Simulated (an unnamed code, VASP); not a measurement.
## V (ladder V chain) in two plane-wave programs

Wanted: the spread between two codes on one cell, functional and k mesh. Of the first pair: The structure shown is the start of the unnamed-code relaxation below; VASP solves that cell, so the two are compared at the walk's first step.

Calculated with the unnamed code; plane waves, with VASP 6.6.1 beside it; PBE.

## (1) The structure

The cell holds 2 atoms: 2 V. Its edges and angles: a = 9.000 Å, b = 7.500 Å, c = 2.994 Å, α = 90.0°, β = 90.0°, γ = 90.0°. Vacuum lies along a and b. The structure's axis is c.

## (2) the unnamed code: relaxation, PBE

The unnamed code runs on its default PAW (the set named soft_2) files.

The two programs are compared at the cell with which this relaxation starts, whose forces are those of its first step.

File input.yaml:

```yaml
crystal:
  lattice:
    - [9.0, 0.0, 0.0]
    - [0.0, 7.5, 0.0]
    - [0.0, 0.0, 2.99421]
  atoms:
    - { symbol: V, position: [0.35788, 0.5, 0.0], spin: 3.0 }
    - { symbol: V, position: [0.64212, 0.5, 0.5], spin: 3.0 }
magnetization:
  spin_polarized: true
kpoints:
  mp_grid: { grid: [1, 1, 27] }
scf:
  occupations: { method: fermi_dirac, width: 0.05 }
hamiltonian:
  xc: pbe
relax:
  cell: { fix: [a, b, alpha, beta, gamma] }
  max_steps: 60
```

The run is started by

```
$ dft run input.yaml --threads 4 --pin off --max-ram 8192MiB --backend cpu --events-out ev --progress --plain --runs-dir out
```

Numbers of over 12 decimals in the logs are rounded to 6 here.

Output:

```text
Engine: dft, aarch64-unknown-linux-gnu
Pseudopotentials: kind: paw
Pseudopotential: V, paw, valence charge 13, recommended cutoff 420 eV (normal), V.paw
Functional definition: PBE
  parameter kappa = 0.804
  parameter beta = 0.066725
  exchange = pbe_x(kappa = kappa, mu = beta*pi^2/3)
  correlation = pbe_c(beta = beta)
Crystal: 2 atoms, lattice volume = 202.109 Å³
Basis set: ecut = 420 eV, 3901 PW (Γ), exchange–correlation on 128×108×48 points (8 copies of the dense FFT grid, shifted against one another)
Bands: 20, of which v1, the nominal top of the filled ones, is band 13 counted from 1 (12 counted from 0)
Symmetry: 8 space group operations
Space group: Pmma (ITA 51), of the structure as read, at distance tolerance 5.9e-5 Å
Magnetic group: BNS 51.289 (UNI 387), of the structure as read, at distance tolerance 5.9e-5 Å
k-points: 14 of 27
Non-local potential: V, projectors of the file, l = 0: 3, l = 1: 2, l = 2: 3, l = 3: 1
PAW form: soft (Blöchl's): semilocal exchange-correlation on the pseudo side does not see the compensation charge
PAW one-centre angular grid: V, 590 points (default); XC on 64 Gauss nodes
Initial density: superposition of atomic densities (neutral atoms: chi_scale 0, normalization atom)
Starting moments: Σ|m| = 6 μB on 2 of 2 sites
Initial wavefunctions: pseudopotential atomic-orbital guess
Functional: x = pbe(κ = 0.804, μ = 0.219515), c = pbe(β = 0.066725)
SCF iter   1: F=—  HF=-5817.282211 eV  |F-HF|=—  |Δ(HF+E_count)|=         —  Δρ=1.67e-2 (↑1.67e-2 ↓1.44e-2)  dr2=4.70e0  dr2_m=7.98e-2  M=6.451 μB ∫|m|=6.451 μB  β_m=0.30  ethr=3.10e-3  ⟨swp⟩=5.9  Hψ=2498  notcnv=0
Mixer restart at iter 1: flushing history
preconditioner: auto → LDOS  [metal: Δε(μ)=0.013 eV  Ē_g=2.578 eV  σ=0.050 eV  W_gap=0.07  n_scr=20 (ndim 8)  ℏωp=8.3 eV  f_vac=0.525  D(μ)=9.52/eV (n_scr^D=92)]
spin=Collinear: LDOS preconditioning applied to the charge; magnetization (m = ρ↑ − ρ↓) channel mixes plain (no charge-response kernel on spin).
SCF iter   2: F=—  HF=-5817.298902 eV  |F-HF|=—  |Δ(HF+E_count)|=   1.67e-2  Δρ=1.01e-2 (↑1.01e-2 ↓8.75e-3)  dr2=1.76e0  dr2_m=3.93e-2  M=6.659 μB ∫|m|=6.659 μB  β_m=0.52  ethr=3.10e-3  ⟨swp⟩=2.3  Hψ=1066  notcnv=0  defer=22
SCF iter   3: F=—  HF=-5817.651696 eV  |F-HF|=—  |Δ(HF+E_count)|=   3.53e-1  Δρ=4.97e-3 (↑4.97e-3 ↓2.93e-3)  dr2=3.58e-2  dr2_m=1.44e-2  M=7.221 μB ∫|m|=7.221 μB  β_m=0.67  ethr=3.10e-3  ⟨swp⟩=5.5  Hψ=3990  notcnv=0
automatic band count: the SCF goes on with 24 bands, as 20 were too few: the levels above may hold too much charge
SCF iter   4: F=—  HF=-5817.798038 eV  |F-HF|=—  |Δ(HF+E_count)|=         —  Δρ=3.43e-3 (↑3.43e-3 ↓2.18e-3)  dr2=1.23e-2  dr2_m=1.28e-2  M=7.524 μB ∫|m|=7.524 μB  β_m=0.67  ethr=1.38e-4  ⟨swp⟩=2.6  Hψ=1413  notcnv=0  defer=47
Mixer restart at iter 4: flushing history
SCF iter   5: F=—  HF=-5817.816868 eV  |F-HF|=—  |Δ(HF+E_count)|=   1.88e-2  Δρ=1.48e-3 (↑1.48e-3 ↓1.05e-3)  dr2=2.62e-3  dr2_m=2.47e-3  M=7.597 μB ∫|m|=7.597 μB  β_m=0.84  ethr=4.75e-5  ⟨swp⟩=2.0  Hψ=1054  notcnv=0  defer=47
SCF iter   6: F=—  HF=-5817.824858 eV  |F-HF|=—  |Δ(HF+E_count)|=   7.99e-3  Δρ=4.52e-4 (↑4.52e-4 ↓2.37e-4)  dr2=3.49e-4  dr2_m=1.64e-4  M=7.673 μB ∫|m|=7.673 μB  β_m=0.86  ethr=1.01e-5  ⟨swp⟩=2.5  Hψ=1178  notcnv=0  defer=47
SCF iter   7: F=—  HF=-5817.825219 eV  |F-HF|=—  |Δ(HF+E_count)|=   3.61e-4  Δρ=1.87e-4 (↑1.87e-4 ↓6.33e-5)  dr2=5.08e-5  dr2_m=2.25e-5  M=7.684 μB ∫|m|=7.684 μB  β_m=0.93  ethr=1.34e-6  ⟨swp⟩=2.4  Hψ=1126  notcnv=0  defer=47
SCF iter   8: F=—  HF=-5817.825247 eV  |F-HF|=—  |Δ(HF+E_count)|=   2.77e-5  Δρ=4.54e-5 (↑4.54e-5 ↓4.03e-5)  dr2=9.61e-6  dr2_m=2.24e-6  M=7.689 μB ∫|m|=7.689 μB  β_m=0.89  ethr=1.95e-7  ⟨swp⟩=2.5  Hψ=1068  notcnv=0  defer=47
[...]
SCF 1 converged in 11 iterations: F = -5817.825252 eV  dr2 = 2.04e-8
  greatest PAW one-centre occupation: 0.999 electrons in one spin orbital (limit 2), on the V atom at site 1 (counted from 0), in its partial waves of l = 0
[...]
preconditioner: auto → LDOS  [metal: Δε(μ)=0.019 eV  Ē_g=4.448 eV  σ=0.050 eV  W_gap=0.10  n_scr=8 (ndim 8)  ℏωp=8.9 eV  f_vac=0.627  D(μ)=2.91/eV (n_scr^D=16)]
spin=Collinear: LDOS preconditioning applied to the charge; magnetization (m = ρ↑ − ρ↓) channel mixes plain (no charge-response kernel on spin).
[...]
the starting moments were not kept: the SCF closed with an absolute magnetisation of 7.3e-5 μB, where they sum to 6 μB in size (2 sites). That is at most 0.1 of that sum. Measured as dr2_m measures the in/out step, that magnetisation stands 4.4e-10 eV from none, at or under the dr2_threshold of 2.0e-7 eV: it is no larger than a step whose dr2_m would equal this threshold.
SCF 9 converged in 8 iterations: F = -5819.671887 eV  dr2 = 4.15e-10
relax step   9: F+E_penalty+E_count = -5819.67188672 eV  Δ(F+E_penalty+E_count) = -1.169e-3 eV  max|allowed force component| = 2.749e-3 eV/Å  Δτ_max = 0.0014 Å  P = -0.037 GPa  Ω = 172.561 Å³  energy of the carried Pulay correction = +1.615e-3 eV  fix = [a, b, alpha, beta, gamma]  reactions: a +0.154, b -0.295 GPa  (8 SCF iters, dr2 threshold 2.00e-7 eV, accepted)
Basis set: ecut = 420 eV, 3383 PW (Γ), exchange–correlation on 128×108×36 points (8 copies of the dense FFT grid, shifted against one another)
Initial wavefunctions: pseudopotential atomic-orbital guess (no wavefunctions were taken with the density)
iter 1 solved again at ethr=1.24e-6 eV; its pass at ethr=3.10e-3 eV (dr2=3.22e-4 eV) is discarded
SCF iter   1: F=—  HF=-5819.670217 eV  |F-HF|=—  |Δ(HF+E_count)|=         —  Δρ=8.25e-5 (↑8.25e-5 ↓8.24e-5)  dr2=3.25e-5  dr2_m=4.50e-11  M=-0.000 μB ∫|m|=0.000 μB  β_m=0.65  ethr=1.24e-6  ⟨swp⟩=2.9  Hψ=4630  notcnv=0
preconditioner: auto → LDOS  [metal: Δε(μ)=0.202 eV  Ē_g=4.445 eV  σ=0.050 eV  W_gap=0.49  n_scr=8 (ndim 8)  ℏωp=8.9 eV  f_vac=0.627  D(μ)=2.95/eV (n_scr^D=16)]
spin=Collinear: LDOS preconditioning applied to the charge; magnetization (m = ρ↑ − ρ↓) channel mixes plain (no charge-response kernel on spin).
SCF iter   2: F=—  HF=-5819.670217 eV  |F-HF|=—  |Δ(HF+E_count)|=   5.23e-7  Δρ=3.33e-5 (↑3.33e-5 ↓3.33e-5)  dr2=5.77e-6  dr2_m=2.70e-11  M=-0.000 μB ∫|m|=0.000 μB  β_m=0.60  ethr=1.25e-7  ⟨swp⟩=1.1  Hψ=694  notcnv=0
SCF iter   3: F=—  HF=-5819.670219 eV  |F-HF|=—  |Δ(HF+E_count)|=   1.88e-6  Δρ=8.38e-6 (↑8.34e-6 ↓8.38e-6)  dr2=5.44e-7  dr2_m=1.84e-11  M=-0.000 μB ∫|m|=0.000 μB  β_m=0.60  ethr=2.22e-8  ⟨swp⟩=1.4  Hψ=698  notcnv=0
SCF iter   4: F=—  HF=-5819.670220 eV  |F-HF|=—  |Δ(HF+E_count)|=   7.95e-7  Δρ=4.42e-6 (↑4.35e-6 ↓4.42e-6)  dr2=1.11e-7  dr2_m=1.32e-11  M=-0.000 μB ∫|m|=0.000 μB  β_m=0.80  ethr=2.09e-9  ⟨swp⟩=2.1  Hψ=824  notcnv=0
SCF iter   5: F=—  HF=-5819.670220 eV  |F-HF|=—  |Δ(HF+E_count)|=   2.81e-7  Δρ=7.94e-7 (↑7.82e-7 ↓7.94e-7)  dr2=4.50e-9  dr2_m=5.44e-12  M=-0.000 μB ∫|m|=0.000 μB  β_m=0.76  ethr=4.28e-10  ⟨swp⟩=2.0  Hψ=819  notcnv=0
SCF iter   6: F=—  HF=-5819.670220 eV  |F-HF|=—  |Δ(HF+E_count)|=   2.49e-9  Δρ=2.84e-7 (↑2.39e-7 ↓2.84e-7)  dr2=6.99e-10  dr2_m=4.03e-12  M=-0.000 μB ∫|m|=0.000 μB  β_m=0.82  ethr=1.73e-11  ⟨swp⟩=2.2  Hψ=895  notcnv=0
SCF iter   7: F=—  HF=-5819.670220 eV  |F-HF|=—  |Δ(HF+E_count)|=   3.82e-9  Δρ=1.38e-7 (↑1.38e-7 ↓1.03e-7)  dr2=7.62e-11  dr2_m=2.13e-12  M=-0.000 μB ∫|m|=0.000 μB  β_m=0.80  ethr=2.69e-12  ⟨swp⟩=2.0  Hψ=824  notcnv=0
SCF iter   8: F=—  HF=-5819.670220 eV  |F-HF|=—  |Δ(HF+E_count)|=  5.64e-11  Δρ=3.78e-8 (↑3.78e-8 ↓3.75e-8)  dr2=3.67e-12  dr2_m=1.64e-12  M=-0.000 μB ∫|m|=0.000 μB  β_m=0.90  ethr=1.00e-12  ⟨swp⟩=2.1  Hψ=796  notcnv=0
SCF iter   9: F=-5819.670220 eV  HF=-5819.670220 eV  |F-HF|=2.73e-12  |Δ(HF+E_count)|=  1.18e-11  Δρ=1.85e-8 (↑1.85e-8 ↓1.63e-8)  dr2=1.52e-13  dr2_m=4.21e-13  M=-0.000 μB ∫|m|=0.000 μB  ethr=1.00e-12  ⟨swp⟩=4.0  Hψ=2261  notcnv=0
the starting moments were not kept: the SCF closed with an absolute magnetisation of 9.0e-6 μB, where they sum to 6 μB in size (2 sites). That is at most 0.1 of that sum. Measured as dr2_m measures the in/out step, that magnetisation stands 8.0e-12 eV from none, at or under the dr2_threshold of 2.0e-11 eV: it is no larger than a step whose dr2_m would equal this threshold.
SCF 10 converged in 9 iterations: F = -5819.670220 eV  dr2 = 1.52e-13
relax step  10: F+E_penalty+E_count = -5819.67022005 eV  Δ(F+E_penalty+E_count) = +1.667e-3 eV  max|allowed force component| = 3.799e-3 eV/Å  Δτ_max = 0.0000 Å  P = -0.035 GPa  Ω = 172.561 Å³  fix = [a, b, alpha, beta, gamma]  reactions: a +0.157, b -0.294 GPa  stress off target by 3.21e-2 GPa on what of the cell is left free  SCF on the basis re-selected at this cell (its energy is not comparable with the rows above)  (9 SCF iters)
basis re-selected at this cell: Δ(F+E_penalty+E_count) = +1.667e-3 eV, ΔP = +0.002 GPa vs the last step (what re-selecting the basis moved, of the pressure what is left beyond the Pulay correction that the steps carried, after the strain that the cell walked since its last selection, with what the two solves' SCF thresholds leave and, on support functions, any second-order correction that the steps lacked; it is no measure of the basis error at this ecutwfc). The dense FFT grid was sized anew with the basis: this SCF ran on 64×54×18 points, the steps before it on 64×54×24, so part of this shift can come from that change (see relax.cell in the input reference). [rest of the remark cut]
SCF converged after 9 iterations
Magnetization: -0.0000 μB (13.0000 up, 13.0000 down)
Absolute magnetization: 0.0000 μB (∫|ρ↑−ρ↓|, with the PAW one-centre terms)
Spin contamination: 0.0000 ħ² per cell (⟨S²⟩ above its minimum at these occupations)
Per-site moments (μB) at R_I (Å): [(1.0372028752602027e-6, 0.879948), (1.037202875165672e-6, 0.879948)]
Free energy (F): -5819.670220 eV
Harris-Foulkes:  -5819.670220 eV  (|F-HF|=2.73e-12)
Internal energy: -5819.647787 eV  (E = F + TS)
E sigma→0 (E₀):  -5819.659003 eV
Entropy (-TS):   -0.022433 eV (-11.217 meV/atom)
Fermi energy:    -0.220648 eV
--- Per-component energies (eV) ---
  E_band       = -724.218366
  E_kinetic    = 673.599874
  E_local      = -7486.217313  (includes V_loc(G=0)·N_el)
  E_nonlocal   = -79.300088
  E_hartree    = 3449.692271
  E_xc         = -255.885625
  E_vxc        = -323.895803  (∫ρ·V_xc dr)
  E_paw        = -2232.861868  (= ΣΔE_a)
  E_vpaw       = -407.790106  (= ΣTr[D̂ρ^β])
  E_aug_tail   = 0.000535  (compensation charges beyond the density's cutoff)
  E_ewald      = 111.324427
  E_smearing   = -0.022433  (= −TS)
  E_closure    = -0.000000  (closes the sum)
  Σ components = -5819.670220   (vs F -5819.670220, Δ=0.00e0)
--- Forces (eV/Å), atoms counted from 1 ---
  atom   1  V     -0.00379918     0.00000000    -0.00000000
  atom   2  V      0.00379918    -0.00000000     0.00000000
  max |Σ_I F_I| component: 1.51e-28 eV/Å
--- Stress (GPa, compression-positive) ---
        0.157235       0.000000       0.000000
        0.000000      -0.293656      -0.000000
        0.000000      -0.000000       0.032091
  P = ⅓ Tr σ = -0.0348 GPa (-0.348 kbar)
--- Relaxed structure (9 steps of the walk, 8 accepted, 1 SCFs on fresh bases) ---
  F+E_penalty+E_count = -5819.67022005 eV   max|allowed force component| = 3.799e-3 eV/Å   (the final SCF, on the basis selected at the relaxed cell)
  cell:  # Å, volume = 172.5611 Å³
    - [9.0, 0, 0]
    - [0, 7.5, 0]
    - [0, 0, 2.556461]
  atoms:
    - { symbol: V, position: [0.405120, 0.5, 0] }
    - { symbol: V, position: [0.594880, 0.5, 0.5] }
```

Run time: 22 s. Hardware: 4 threads of Arm Neoverse V2, shared host.

[end of part 1 of 2]

[Lines on the potential files, build, host, timing and source positions are cut from VASP's logs without a mark.]

[Logs are printed without paths, hosts, clocks, repeated set-up lines and the standing remarks that a program may print on its own settings, such as how far it seeks lower states.]

[Hosts, paths, dates, database ids (printed as entryN), source tags and the programs' standing remarks are cut or masked in the printed files.]

[VASP runs that did not converge can be left out without a line of their own.]
